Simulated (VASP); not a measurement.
# MgSnO2 (alpha-NaFeO2 type (invented)) (R-3m) in VASP: relaxation of the atoms with PBEsol

Aim: the relaxation of the atoms of MgSnO2 (alpha-NaFeO2 type (invented)) with PBEsol.

Program: VASP 6.6.1. These are calculated values, not measurements. Logs are shortened: lines on timing, memory, paths and dates and some standing lists are left out, and cuts for length are marked.

### 1 The cell of the first run

The structure is trigonal, space group R-3m (No. 166). The conventional cell has a = 3.209 Å, b = 3.209 Å, c = 17.111 Å, α = 90.00°, β = 90.00°, γ = 120.00°. Mg (site symmetry -3m) has 6 O at 2.17 Å within 2.9 Å. Sn (site symmetry -3m) has 6 O at 2.53 Å and 6 Sn at 3.21 Å and 6 Mg at 3.40 Å within 3.5 Å. Within 3.0 Å of O (site symmetry 3m) lie 3 Mg at 2.17 Å and 3 Sn at 2.53 Å and 3 O at 2.92 Å.

### 2 Relaxation of the atoms, PBEsol (strain hydro of +0.005)

The input, INCAR:

```
ALGO = Normal
EDIFF = 1E-6
EDIFFG = -0.002
ENCUT = 520
GGA = PS
IBRION = 2
ISIF = 2
ISMEAR = 0
KPAR = 4
LASPH = True
LCHARG = False
LREAL = False
LWAVE = False
NELM = 100
NSW = 50
PREC = Accurate
SIGMA = 0.01
```

The input, KPOINTS:

```
k-points
0
Gamma
  12 12 12
```

The input, POSCAR:

```
MgSnO2
1.0
    1.6045625936      0.9263946452      5.7036435869
   -1.6045625936      0.9263946452      5.7036435869
    0.0000000000     -1.8527892908      5.7036435869
Mg Sn O
1 1 2
Direct
    1.0000000000      0.0000000000      0.0000000000
    0.5000000000      0.5000000000      0.5000000000
    0.2672818626      0.2672818626      0.2672818626
    0.7327181374      0.7327181374      0.7327181374
```

Potentials or basis: VASP PAW PBE potentials, release 64 (Mg, Sn_d, O).

The run is started by

```console
cat potpaw_PBE.64/Mg/POTCAR potpaw_PBE.64/Sn_d/POTCAR potpaw_PBE.64/O/POTCAR > POTCAR
mpirun -np 4 vasp_std > vasp.out
```

OUTCAR:

```text
EDIFF = 1E-6
   EDIFFG = -0.002
   ENCUT = 520
   GGA = PS
   IBRION = 2
   ISIF = 2
   ISMEAR = 0
   LASPH = True
   LREAL = False
   NELM = 100
   NSW = 50
   PREC = Accurate

 ion  position               nearest neighbor table
   1  0.000  0.000  0.000-   4 2.17   4 2.17   3 2.17   3 2.17   4 2.17   3 2.17   2 3.40   2 3.40
                             2 3.40   2 3.40   2 3.40   2 3.40
   2  0.500  0.500  0.500-   3 2.53   3 2.53   4 2.53   4 2.53   3 2.53   4 2.53   1 3.40   1 3.40
                             1 3.40   1 3.40   1 3.40   1 3.40
   3  0.267  0.267  0.267-   1 2.17   1 2.17   1 2.17   2 2.53   2 2.53   2 2.53
   4  0.733  0.733  0.733-   1 2.17   1 2.17   1 2.17   2 2.53   2 2.53   2 2.53

  LATTYP: Found a trigonal (rhomboedric) cell.
 ALAT       =     5.9970307921
 COS(alpha) =     0.8568238220

  Lattice vectors:

 A1 = (   1.6045625936,   0.9263946452,   5.7036435869)
 A2 = (  -1.6045625936,   0.9263946452,   5.7036435869)
 A3 = (   0.0000000000,  -1.8527892908,   5.7036435869)

Analysis of symmetry for initial positions (statically):
=====================================================================
 Subroutine PRICEL returns:
 Original cell was already a primitive cell.

 Routine SETGRP: Setting up the symmetry group for a
 trigonal (rhombohedral) supercell.

 Subroutine GETGRP returns: Found 12 space group operations
 (whereof 12 operations were pure point group operations)
 out of a pool of 12 trial point group operations.

The static configuration has the point symmetry D_3d.

Analysis of symmetry for dynamics (positions and initial velocities):
=====================================================================
 Subroutine PRICEL returns:
 Original cell was already a primitive cell.

 Routine SETGRP: Setting up the symmetry group for a
 trigonal (rhombohedral) supercell.

 Subroutine GETGRP returns: Found 12 space group operations
 (whereof 12 operations were pure point group operations)
 out of a pool of 12 trial point group operations.

The dynamic configuration has the point symmetry D_3d.

 Subroutine INISYM returns: Found 12 space group operations
 (whereof 12 operations are pure point group operations),
 and found     1 'primitive' translations

----------------------------------------------------------------------------------------

                                     Primitive cell

  volume of cell :      50.8694

  direct lattice vectors                    reciprocal lattice vectors
[... 96 lines left out ...]
   NFREE  =      1    steps in history (QN), initial steepest desc. (CG)
   ISIF   =      2    stress and relaxation
   ISYM   =      2    0-nonsym 1-usesym 2-fastsym
   POTIM  = 0.5000    time-step for ionic-motion
   TEBEG  =    0.0;   TEEND  =   0.0 temperature during run
   PSTRESS=    0.0 pullay stress
   NELECT =      28.0000    total number of electrons
   NUPDOWN=      -1.0000    fix difference up-down
   EMIN   =  10.00;   EMAX   =-10.00  energy-range for DOS
   EFERMI =   0.00;   METHOD = LEGACY
   ISMEAR =     0;   SIGMA  =   0.01  broadening in eV -4-tet -1-fermi 0-gaus
   EFERMI_NEDOS =   21; number of points for ismear=-14 and -15
   IALGO  =     38    algorithm
   IMIX   =      4    mixing-type and parameters
     AMIX     =   0.40;   BMIX     =  1.00
     AMIX_MAG =   1.60;   BMIX_MAG =  1.00
  volume/ion in A,a.u.               =      12.72        85.82
  Fermi-wavevector in a.u.,A,eV,Ry     =   1.341659  2.535367 24.491142  1.800048
  Thomas-Fermi vector in A             =   2.469875
   LORBIT       =      0    0 simple, 1 ext, 2 COOP (PROOUT), +10 PAW based schemes
   GGA     = PS    functional components
   LHFCALC =     F    Hartree Fock is set to
   AEXX    =    0.0000 exact exchange contribution
   IVDW    =     0    specifies the selected vdW correction
   LEPSILON=     F    determine dielectric tensor
   LRPA    =     F    only Hartree local field effects (RPA)
 conjugate gradient relaxation of ions
 non-spin polarized calculation
 Gauss-broadening in eV      SIGMA  =   0.01
  energy-cutoff  :      520.00
  volume of cell :       50.87
 maximum number of plane-waves:      1389
 NGX is ok and might be reduce to    48
   NGX = 23   NGY = 23   NGZ = 23

 number of electron      28.0000006 magnetization

 Free energy of the ion-electron system (eV)
  ---------------------------------------------------
  ext. energy  EPLUGINS =         0.00000000
  ---------------------------------------------------
  free energy    TOTEN  =       -23.14970591 eV

  energy without entropy =      -23.14970591  energy(sigma->0) =      -23.14970591

 E-fermi :   6.5563     XC(G=0): -11.2163

 val. band max:        6.5161723877   @ k =   0.5000   0.5000   0.5000
 cond. band min:       6.6121294766   @ k =   0.5000   0.5000   0.0000
 fundamental gap:      0.0959570889
 Fermi energy:         6.5563382841

 k-point     1 :       0.0000    0.0000    0.0000
  band No.  band energies     occupation
      1     -14.7965      2.00000
      2     -14.7965      2.00000
      3     -14.7572      2.00000
      4     -14.5824      2.00000
      5     -14.5824      2.00000
      6     -11.8200      2.00000
[... 481 lines left out ...]
      5     -14.5857      2.00000
      6     -10.6403      2.00000
[... 10 lines left out ...]
     17      11.9478      0.00000
     18      14.3588      0.00000

 [... further k-points ...]

------------------------ aborting loop because EDIFF is reached ----------------------------------------

  FORCE on cell =-STRESS in cart. coord.  units (eV):
  Direction    XX          YY          ZZ          XY          YZ          ZX
  --------------------------------------------------------------------------------------
  -------------------------------------------------------------------------------------
  Total       -0.6049838     -0.6049838     -0.7453914      0.0000000      0.0000000      0.0000000
  in kB      -19.0545200    -19.0545200    -23.4767868      0.0000000      0.0000000      0.0000000
  external PRESSURE =     -20.5286089 kB  Pullay stress =       0.0000000 kB

 VOLUME and BASIS-vectors are now :
 -----------------------------------------------------------------------------
  energy-cutoff  :      520.00
  volume of cell :       50.87
      direct lattice vectors                 reciprocal lattice vectors
     1.604562594  0.926394645  5.703643587     0.311611402  0.179908927  0.058442174
    -1.604562594  0.926394645  5.703643587    -0.311611402  0.179908927  0.058442174
     0.000000000 -1.852789291  5.703643587     0.000000000 -0.359817854  0.058442174

 POSITION                                       TOTAL-FORCE (eV/Angst)
 -----------------------------------------------------------------------------------
      0.00000      0.00000      0.00000         0.000000      0.000000      0.000000
      0.00000     -0.00000      8.55547        -0.000000      0.000000      0.000000
      0.00000     -0.00000      4.57344         0.000000      0.000000     -0.000744
      0.00000     -0.00000     12.53749         0.000000     -0.000000      0.000744
 -----------------------------------------------------------------------------------
    total drift:                                0.000000      0.000000     -0.000000

  FREE ENERGIE OF THE ION-ELECTRON SYSTEM (eV)
  ---------------------------------------------------
  free  energy   TOTEN  =       -23.1497059112 eV

  energy  without entropy=      -23.1497059112  energy(sigma->0) =      -23.14970591

 reached required accuracy - stopping structural energy minimisation
```

OSZICAR:

```text
N       E                     dE             d eps       ncg     rms          rms(c)
DAV:   1     0.254580284722E+03    0.25458E+03   -0.14882E+04  6968   0.212E+03
DAV:   2     0.254209325383E+01   -0.25204E+03   -0.24354E+03  7876   0.480E+02
DAV:   3    -0.257139610738E+02   -0.28256E+02   -0.27517E+02  7814   0.148E+02
DAV:   4    -0.266952347568E+02   -0.98127E+00   -0.97848E+00  8242   0.281E+01
DAV:   5    -0.267140983034E+02   -0.18864E-01   -0.18855E-01  8074   0.407E+00    0.104E+01
DAV:   6    -0.232989026595E+02    0.34152E+01   -0.26195E+01 10768   0.577E+01    0.485E+00
DAV:   7    -0.231909182375E+02    0.10798E+00   -0.15982E+00  7200   0.836E+00    0.204E+00
DAV:   8    -0.231543054727E+02    0.36613E-01   -0.21498E-01  7512   0.367E+00    0.501E-01
DAV:   9    -0.231501956361E+02    0.41098E-02   -0.24860E-02 10104   0.116E+00    0.153E-01
DAV:  10    -0.231498387155E+02    0.35692E-03   -0.11710E-02  7472   0.819E-01    0.660E-02
DAV:  11    -0.231497103912E+02    0.12832E-03   -0.16595E-03  9018   0.334E-01    0.309E-02
DAV:  12    -0.231497080200E+02    0.23712E-05   -0.19824E-04  8510   0.100E-01    0.112E-02
DAV:  13    -0.231497058407E+02    0.21793E-05   -0.19720E-05  7900   0.327E-02    0.470E-03
DAV:  14    -0.231497059112E+02   -0.70509E-07   -0.25239E-06  6290   0.129E-02
   1 F= -.23149706E+02 E0= -.23149706E+02  d E =-.231497E+02
```

Wall time 2.4 min (4 MPI ranks of Intel Xeon Platinum 8275CL at 3.00GHz (Skylake/Cascade Lake), shared host); peak memory 0.47 GiB.

Results:

```yaml
Free_energy: -23.1497 eV
Pressure_after_relaxing: -2.1 GPa
Band_gap_on_the_k_mesh: 0.10 eV (least direct gap 1.24 eV)
```

Stress tensor (GPa, compression positive):
```
-1.91  0.00  0.00
 0.00 -1.91  0.00
 0.00  0.00 -2.35
```

Final structure:
```yaml
crystal:
  lattice:
    - [1.60456, 0.92639, 5.70364]
    - [-1.60456, 0.92639, 5.70364]
    - [0.00000, -1.85279, 5.70364]
  atoms:
    - { symbol: Mg, position: [0.00000, 0.00000, 0.00000] }
    - { symbol: Sn, position: [0.50000, 0.50000, 0.50000] }
    - { symbol: O, position: [0.26728, 0.26728, 0.26728] }
    - { symbol: O, position: [0.73272, 0.73272, 0.73272] }
```

Caveat: the cell differs from its parent crystal (strain hydro of +0.005); semilocal functionals underestimate gaps, and a narrow one can read as zero; the PAW data sets were made with another functional, which shifts forces and pressure a little; spin-orbit coupling is left out, which moves the levels of the heavy elements. A k mesh can miss the band edges.
